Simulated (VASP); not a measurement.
Computed with LDA (Ceperley-Alder, Perdew-Zunger), VASP's LDA PAW potentials (set 64) (plane waves; VASP 6.6.1).

Gaps are without spin-orbit coupling. VBr2 was run ferromagnetic, though the real crystal orders antiferromagnetically at low temperature.

Q: Order these relaxed crystals by band gap, smallest first: Mg2Si, Fm-3m (225); VBr2, P-3m1 (164); BN, F-43m (216); AlN, F-43m (216).

A: Mg2Si, Fm-3m (225) (0.10 eV), VBr2, P-3m1 (164) (0.45 eV), AlN, F-43m (216) (3.23 eV), BN, F-43m (216) (4.37 eV)
